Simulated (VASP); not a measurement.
Calculation: RPBE GGA, VASP's PBE PAW potentials (set 64) (plane waves; VASP).

VASP ran on this input.

**POSCAR**
```
NbC
1
    0.0000000000     2.2280530776     2.2280530776
    2.2280530776     0.0000000000     2.2280530776
    2.2280530776     2.2280530776     0.0000000000
Nb C
1 1
Direct
  0.0000000000   0.0000000000   0.0000000000
  0.5000000000   0.5000000000   0.5000000000
```

**KPOINTS**
```
Regular mesh
0
Gamma
  14 14 14
```

### INCAR
```
SYSTEM = NbC
PREC = Accurate
ENCUT = 520
EDIFF = 1E-7
NELM = 100
ALGO = Normal
LREAL = .FALSE.
LASPH = .TRUE.
ISMEAR = 1
SIGMA = 0.1
GGA = RP
LMAXMIX = 4
LWAVE = .FALSE.
LCHARG = .FALSE.
ISIF = 2
```

POTCAR, in this order: Nb_sv C (PBE.64 set). Program: vasp_std.

Problem. What will the output report for the number of irreducible k-points (NKPTS), largest plane-wave count, number of space-group operations, FFT grid (NGX, NGY, NGZ)?

Solution. 
- number of irreducible k-points (NKPTS): 104
- largest plane-wave count: 610
- number of space-group operations: 48
- FFT grid (NGX, NGY, NGZ): 24 × 24 × 24

The compound is NbC in the rock salt structure. This cell is one point of a volume scan, at 0.97 of the reference volume. The electron count is odd and the run is not spin-polarised, which forces a metal.
